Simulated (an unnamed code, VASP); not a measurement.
**Cross-check of Mo (free-standing triangular Mo monolayer, spacing 2.603 A) between VASP and the unnamed code**

One calculation is typed for both programs; each brings its own data sets. How far apart do they land? The cell is taken from a series of runs on this material, whose earlier steps may have relaxed, scaled, displaced or heated it; both programs get it as it stands.

Calculated with the unnamed code; plane waves, with VASP 6.6.1 beside it; PBE.

**1. The structure**

The cell holds 1 atom: 1 Mo. Its edges and angles: a = 2.328 Å, b = 2.328 Å, c = 14.000 Å, α = 90.0°, β = 90.0°, γ = 120.0°. As first built, before any earlier steps moved the atoms or strained the cell (in the runner's words): model lattice. Vacuum lies along c.

**2. VASP: single point, PBE, pair 1**

A single point takes one fixed geometry, so differences don't come from the geometry; what else differs is listed under the comparison.

Lines of VASP's logs that name or quote its potential files are left out.

INCAR

```
SYSTEM = Mo
PREC = Accurate
ENCUT = 500
EDIFF = 1E-06
NELM = 120
ISMEAR = -1
SIGMA = 0.05
LREAL = .FALSE.
ALGO = Normal
GGA = PE
NBANDS = 13
LASPH = .TRUE.
LORBIT = 11
LWAVE = .FALSE.
LCHARG = .FALSE.
ISIF = 2
GGA_COMPAT = .FALSE.
```

POSCAR

```
Mo
1.0
    2.3281939800      0.0000000000      0.0000000000
   -1.1640969900      2.0162750200      0.0000000000
    0.0000000000      0.0000000000     14.0000000000
Mo
1
Direct
    0.0000000000      0.0000000000      0.5000000000
```

KPOINTS

```
Automatic mesh
0
Gamma
26 26 1
0 0 0
```

The projector-augmented-wave data sets are Mo_sv (PBE family, release 64).

Command:

```sh
$ mpirun -np 1 vasp_std
```

Numbers of over 12 decimals in the logs are rounded to 6 here.

The program printed:

```text
[banner, memory and clock lines left out]
running    1 mpi-ranks, on    1 nodes
 distrk:  each k-point on    1 cores,    1 groups
 distr:  one band on    1 cores,    1 groups

 POSCAR found type information on POSCAR Mo
 POSCAR found :  1 types and       1 ions
 LDA part: xc-table for (Slater+PW92), standard interpolation
 POSCAR, INCAR and KPOINTS ok, starting setup
 FFT: planning ... GRIDC
 FFT: planning ... GRID_SOFT
 FFT: planning ... GRID
 WAVECAR not read
 entering main loop
       N       E                     dE             d eps       ncg     rms          rms(c)
DAV:   1     0.899089803536E+02    0.89909E+02   -0.91386E+03  2393   0.879E+02
DAV:   2    -0.600890304883E+01   -0.95918E+02   -0.91265E+02  2184   0.250E+02
DAV:   3    -0.796017456910E+01   -0.19513E+01   -0.18654E+01  2126   0.336E+01
DAV:   4    -0.797933736692E+01   -0.19163E-01   -0.19147E-01  2175   0.325E+00
DAV:   5    -0.797958173297E+01   -0.24437E-03   -0.24436E-03  2238   0.381E-01    0.236E+01
DAV:   6    -0.756540826565E+01    0.41417E+00   -0.35289E-01  1960   0.489E+00    0.127E+01
DAV:   7    -0.747220324059E+01    0.93205E-01   -0.30448E-01  2020   0.511E+00    0.630E-01
DAV:   8    -0.746610951567E+01    0.60937E-02   -0.28603E-02  1945   0.130E+00    0.257E-01
DAV:   9    -0.746358428603E+01    0.25252E-02   -0.52671E-03  2110   0.471E-01    0.137E-01
DAV:  10    -0.746275316763E+01    0.83112E-03   -0.69679E-04  2060   0.225E-01    0.509E-02
DAV:  11    -0.746198885815E+01    0.76431E-03   -0.10139E-03  2070   0.168E-01    0.304E-02
DAV:  12    -0.746202959531E+01   -0.40737E-04   -0.64204E-05  1840   0.564E-02    0.164E-02
DAV:  13    -0.746225600786E+01   -0.22641E-03   -0.11619E-04  2115   0.326E-02    0.669E-03
DAV:  14    -0.746246912642E+01   -0.21312E-03   -0.16613E-05  2049   0.138E-02    0.298E-03
DAV:  15    -0.746258058635E+01   -0.11146E-03   -0.15463E-05  1842   0.971E-03    0.129E-03
DAV:  16    -0.746262056632E+01   -0.39980E-04   -0.76385E-06  1770   0.431E-03    0.350E-04
DAV:  17    -0.746262131980E+01   -0.75348E-06   -0.33957E-08  1475   0.777E-04
   1 F= -.74626213E+01 E0= -.74565394E+01  d E =-.121638E-01
```

OUTCAR, selected parts (step 2):

```text
ion  position               nearest neighbor table
   1  0.000  0.000  0.500-

  LATTYP: Found a hexagonal cell.
 ALAT       =     2.3281939800
 C/A-ratio  =     6.0132446524

 Subroutine GETGRP returns: Found 24 space group operations
 (whereof 24 operations were pure point group operations)

The static configuration has the point symmetry D_6h.

 Found     70 irreducible k-points:

   k-points           NKPTS =     70   k-points in BZ     NKDIM =     70   number of bands    NBANDS=     13

   dimension x,y,z NGX =    18 NGY =   18 NGZ =  108
   dimension x,y,z NGXF=    36 NGYF=   36 NGZF=  216

   ENCUT  =  500.0 eV  36.75 Ry    6.06 a.u.   4.24  4.24 25.53*2*pi/ulx,y,z

   NELECT =      14.0000    total number of electrons

 k-points in reciprocal lattice and weights: Automatic mesh
   0.00000000  0.00000000  0.00000000       0.001
   0.03846154 -0.00000000  0.00000000       0.009
   0.07692308 -0.00000000  0.00000000       0.009
   0.11538462 -0.00000000  0.00000000       0.009
   0.15384615 -0.00000000  0.00000000       0.009
   0.19230769  0.00000000  0.00000000       0.009
   0.23076923 -0.00000000  0.00000000       0.009
   0.26923077 -0.00000000  0.00000000       0.009
   0.30769231 -0.00000000  0.00000000       0.009
[...]
0.30769231  0.30769231  0.00000000       0.009
   0.34615385  0.30769231  0.00000000       0.009

 average (electrostatic) potential at core
       1 -82.4095

 E-fermi :  -0.9706

 k-point     1 :       0.0000    0.0000    0.0000
  band No.  band energies     occupation
    ...
      4     -34.0321      2.00000
      5      -6.5214      2.00000
      6      -4.1894      2.00000
      7      -2.2604      2.00000
      8      -2.2604      2.00000
      9      -0.7513      0.02461
     10       3.6868      0.00000
     11       3.8017      0.00000
     12       3.8017      0.00000
     13       4.5502      0.00000

 k-point     2 :       0.0385   -0.0000    0.0000
  band No.  band energies     occupation
    ...
      4     -34.0502      2.00000
      5      -6.3991      2.00000
      6      -4.1434      2.00000
      7      -2.3654      2.00000
      8      -2.1627      2.00000
      9      -0.8009      0.06493
     10       3.5821      0.00000
     11       3.7406      0.00000
     12       3.7650      0.00000
     13       4.7430      0.00000

 k-point     3 :       0.0769   -0.0000    0.0000
  band No.  band energies     occupation
    ...
      5      -6.0576      2.00000
      6      -4.0057      2.00000
      7      -2.6381      2.00000
      8      -1.8718      2.00000
      9      -0.9686      0.98038
     10       3.2280      0.00000
     11       3.6585      0.00000
     12       3.9020      0.00000
     13       5.0844      0.00000

  Total       11.1275561     11.1275548     -0.0053336     -0.0000000      0.0000000      0.0000000
  in kB      271.2772703    271.2772402     -0.1300260     -0.0000000      0.0000000      0.0000000
  external PRESSURE =     180.8081615 kB  Pullay stress =       0.0000000 kB

  energy-cutoff  :      500.00
  volume of cell :       65.72
      direct lattice vectors                 reciprocal lattice vectors
     2.328193980  0.000000000  0.000000000     0.429517475  0.247982044  0.000000000
    -1.164096990  2.016275020  0.000000000     0.000000000  0.495964087  0.000000000
     0.000000000  0.000000000 14.000000000     0.000000000  0.000000000  0.071428571

 POSITION                                       TOTAL-FORCE (eV/Angst)
 -----------------------------------------------------------------------------------
      0.00000      0.00000      7.00000         0.000000      0.000000      0.000000
 -----------------------------------------------------------------------------------
    total drift:                               -0.000000      0.000000      0.000000

  FREE ENERGIE OF THE ION-ELECTRON SYSTEM (eV)
  ---------------------------------------------------
  free  energy   TOTEN  =        -7.4626213198 eV

  energy  without entropy=       -7.4504575345  energy(sigma->0) =       -7.45653943

 total charge
# of ion       s       p       d       tot
------------------------------------------
    1        2.465   6.182   4.701  13.348

[... 3 further parts left out ...]
```

**3. The unnamed code: single point, PBE, pair 1**

The unnamed code runs on its PAW soft_1 files.

The same cell, functional, mesh and smearing now go to the unnamed code.

input.yaml

```yaml
crystal:
  lattice:
    - [2.32819398, 0.0, 0.0]
    - [-1.16409699, 2.01627502, 0.0]
    - [0.0, 0.0, 14.0]
  atoms:
    - { symbol: Mo, position: [0.0, 0.0, 0.5] }
kpoints:
  mp_grid: { grid: [26, 26, 1] }
hamiltonian:
  xc: pbe
  pseudopotentials: { kind: paw, paw: { folder: soft_1 } }
scf:
  occupations: { method: fermi_dirac, width: 0.05 }
  max_iter: 120
  convergence: { dr2_threshold: 1.0e-08 }
basis:
  ecutwfc: 420.0
output:
  stress: true
```

Command:

```sh
$ dft run input.yaml --threads 1 --pin off --max-ram 2560MiB --backend cpu --events-out ev --progress --plain --runs-dir out
```

The program printed:

```text
Warning: crystal.lattice misses the space group found at crystal.symmetry.tolerance 1.0e-5 in a digit that the deck types, which is why this is a warning: making the lattice exact moves one of its numbers by a whole unit of that number's last typed decimal, or more. The operation that it misses by the most changes a squared length by the fraction 9.59e-8. The run uses the lattice that is a stretch of the typed one, w [...]
Warning: output.stress: scf.convergence.dr2_threshold = 1e-8 eV is looser than the 1e-10 eV advised for a printed stress (1e-10 eV for each atom of the cell: 1). What an SCF threshold leaves in a stress goes as its square root, and in the free energy as the threshold itself, and one threshold admits the most on a small cell: [figures from the program's tests cut] Set scf.convergence.dr2_threshold to 1e-10 eV or tighter. The threshold is an SCF's pass mark: one that does not reach it within its budget of iterations ends unconverged, or closes short of it on a stop that the run arms, and scf.convergence.dr2_threshold's page says what that costs each kind of run
Engine: dft, aarch64-unknown-linux-gnu
Pseudopotentials: kind: paw
Pseudopotential: Mo, paw, valence charge 14, recommended cutoff 420 eV (normal), soft_1/Mo.paw
Functional definition: PBE
  parameter kappa = 0.804
  parameter beta = 0.066725
  exchange = pbe_x(kappa = kappa, mu = beta*pi^2/3)
  correlation = pbe_c(beta = beta)
Crystal: 1 atoms, lattice volume = 65.720 Å³
Basis set: ecut = 420 eV, 1259 PW (Γ)
Bands: 11, of which v1, the nominal top of the filled ones, is band 7 counted from 1 (6 counted from 0)
Symmetry: 24 space group operations
Space group: P6/mmm (ITA 191), of the structure as read, at distance tolerance 4.0e-5 Å
k-points: 70 of 676
Non-local potential: Mo, projectors of the file, l = 0: 3, l = 1: 2, l = 2: 2, l = 3: 1
PAW form: soft (Blöchl's): semilocal exchange-correlation on the pseudo side does not see the compensation charge
PAW one-centre angular grid: Mo, 590 points (default); XC on 64 Gauss nodes
Initial density: superposition of atomic densities (neutral atoms: chi_scale 0, normalization atom)
Initial wavefunctions: pseudopotential atomic-orbital guess
Functional: x = pbe(κ = 0.804, μ = 0.219515), c = pbe(β = 0.066725)
SCF iter   1: F=—  HF=-4953.055702 eV  |F-HF|=—  |Δ(HF+E_count)|=         —  Δρ=3.82e-2  dr2=1.35e0  ethr=3.10e-3  ⟨swp⟩=8.8  Hψ=6339  notcnv=0
preconditioner: auto → LDOS  [metal: Δε(μ)=0.038 eV  Ē_g=8.078 eV  σ=0.050 eV  W_gap=0.19  n_scr=8 (ndim 8)  ℏωp=11.2 eV  f_vac=0.636  D(μ)=1.11/eV (n_scr^D=6)  β→1.0]
SCF iter   2: F=—  HF=-4952.614457 eV  |F-HF|=—  |Δ(HF+E_count)|=   4.41e-1  Δρ=2.01e-2  dr2=1.62e-1  ethr=3.10e-3  ⟨swp⟩=3.5  Hψ=2549  notcnv=0  defer=10
SCF iter   3: F=—  HF=-4952.610167 eV  |F-HF|=—  |Δ(HF+E_count)|=   4.29e-3  Δρ=5.05e-3  dr2=3.08e-2  ethr=1.16e-3  ⟨swp⟩=3.2  Hψ=1829  notcnv=0  defer=10
SCF iter   4: F=—  HF=-4952.606274 eV  |F-HF|=—  |Δ(HF+E_count)|=   3.89e-3  Δρ=1.65e-3  dr2=1.64e-3  ethr=2.20e-4  ⟨swp⟩=2.5  Hψ=1464  notcnv=0  defer=5
SCF iter   5: F=—  HF=-4952.605770 eV  |F-HF|=—  |Δ(HF+E_count)|=   5.05e-4  Δρ=3.64e-4  dr2=4.57e-5  ethr=1.17e-5  ⟨swp⟩=2.7  Hψ=1633  notcnv=0  defer=5
SCF iter   6: F=—  HF=-4952.605802 eV  |F-HF|=—  |Δ(HF+E_count)|=   3.25e-5  Δρ=7.61e-5  dr2=5.04e-6  ethr=3.27e-7  ⟨swp⟩=2.7  Hψ=1270  notcnv=0  defer=5
SCF iter   7: F=—  HF=-4952.605803 eV  |F-HF|=—  |Δ(HF+E_count)|=   4.58e-7  Δρ=7.92e-6  dr2=6.48e-8  ethr=3.60e-8  ⟨swp⟩=2.1  Hψ=951  notcnv=0  defer=5
SCF iter   8: F=-4952.605803 eV  HF=-4952.605803 eV  |F-HF|=9.88e-10  |Δ(HF+E_count)|=   4.67e-8  Δρ=1.57e-6  dr2=1.02e-9  ethr=7.14e-11  ⟨swp⟩=6.7  Hψ=3208  notcnv=0
SCF 1 converged in 8 iterations: F = -4952.605803 eV  dr2 = 1.02e-9
  greatest PAW one-centre occupation: 0.999 electrons in one spin orbital (limit 2), on the Mo atom at site 0 (counted from 0), in its partial waves of l = 0
SCF converged after 8 iterations
Free energy (F): -4952.605803 eV
Harris-Foulkes:  -4952.605803 eV  (|F-HF|=9.88e-10)
Internal energy: -4952.593599 eV  (E = F + TS)
E sigma→0 (E₀):  -4952.599701 eV
Entropy (-TS):   -0.012204 eV (-12.204 meV/atom)
Fermi energy:    1.045831 eV
--- Per-component energies (eV) ---
  E_band       = -337.770231
  E_kinetic    = 435.298619
  E_local      = -7464.334418  (includes V_loc(G=0)·N_el)
  E_nonlocal   = 154.314880
  E_hartree    = 3461.744089
  E_xc         = -178.062380
  E_vxc        = -222.180840  (∫ρ·V_xc dr)
  E_paw        = -3214.942860  (= ΣΔE_a)
  E_vpaw       = -164.354486  (= ΣTr[D̂ρ^β])
  E_aug_tail   = 0.000049  (compensation charges beyond the density's cutoff)
  E_ewald      = 1853.388421
  E_smearing   = -0.012204  (= −TS)
  E_closure    = 0.000000  (closes the sum)
  Σ components = -4952.605803   (vs F -4952.605803, Δ=0.00e0)
--- Stress (GPa, compression-positive) ---
       26.420269      -0.000000      -0.000000
        0.000000      26.420269       0.000000
       -0.000000       0.000000      -0.000178
  P = ⅓ Tr σ = 17.6135 GPa (176.135 kbar)
```

The job ended after 3.6 s (1 thread of Arm Neoverse V1, shared host; peak memory 0.32 GiB).

**4. Side by side**

Known differences besides the potentials themselves: the cutoff is 420 eV in the unnamed code and 500 eV in VASP. Total energies have different zeros and are not compared.

The two programs side by side:

```
      quantity  unnamed  VASP  difference
pressure (GPa)   17.61  18.08       -0.47
```

Where the cell holds vacuum, a pressure given here is an average over it and none of the material.

**5. The unnamed code: single point, PBE, pair 2**

A single point takes one fixed geometry, so differences don't come from the geometry; what else differs is listed under the comparison.

The cell is taken from a series of runs on this material, whose earlier steps may have relaxed, scaled, displaced or heated it; both programs get it as it stands.

Changes to input.yaml since step 3:

```diff
@@ -2,4 +2,4 @@
   lattice:
-    - [2.32819398, 0.0, 0.0]
-    - [-1.16409699, 2.01627502, 0.0]
+    - [2.42791677, 0.0, 0.0]
+    - [-1.21395838, 2.10263748, 0.0]
     - [0.0, 0.0, 14.0]
```

The program printed:

```text
[...]
Crystal: 1 atoms, lattice volume = 71.470 Å³
Basis set: ecut = 420 eV, 1361 PW (Γ)
Bands: 11, of which v1, the nominal top of the filled ones, is band 7 counted from 1 (6 counted from 0)
Symmetry: 24 space group operations
[...]
k-points: 70 of 676
[...]
SCF iter   1: F=—  HF=-4953.755347 eV  |F-HF|=—  |Δ(HF+E_count)|=         —  Δρ=3.94e-2  dr2=1.35e0  ethr=3.10e-3  ⟨swp⟩=8.3  Hψ=5987  notcnv=0
[...]
SCF iter   8: F=-4953.302799 eV  HF=-4953.302799 eV  |F-HF|=9.77e-10  |Δ(HF+E_count)|=   1.34e-8  Δρ=1.36e-6  dr2=1.13e-9  ethr=7.14e-11  ⟨swp⟩=5.9  Hψ=2883  notcnv=0
SCF 1 converged in 8 iterations: F = -4953.302799 eV  dr2 = 1.13e-9
[...]
SCF converged after 8 iterations
Free energy (F): -4953.302799 eV
[...]
Internal energy: -4953.290166 eV  (E = F + TS)
E sigma→0 (E₀):  -4953.296483 eV
Entropy (-TS):   -0.012633 eV (-12.633 meV/atom)
Fermi energy:    0.584974 eV
[...]
--- Stress (GPa, compression-positive) ---
       13.168945       0.000000       0.000000
        0.000000      13.168945      -0.000000
        0.000000      -0.000000      -0.000205
  P = ⅓ Tr σ = 8.7792 GPa (87.792 kbar)
```

Run time: 3.5 s. Hardware: 1 thread of Arm Neoverse V1, shared host; peak memory 0.32 GiB.

[end of part 1 of 2]

[Lines on the potential files, build, host, timing and source positions are cut from VASP's logs without a mark.]

[Logs are printed without paths, hosts, clocks, repeated set-up lines and the standing remarks that a program may print on its own settings, such as how far it seeks lower states.]

[Hosts, paths, dates, database ids (printed as entryN), source tags and the programs' standing remarks are cut or masked in the printed files.]

[VASP runs that did not converge can be left out without a line of their own.]
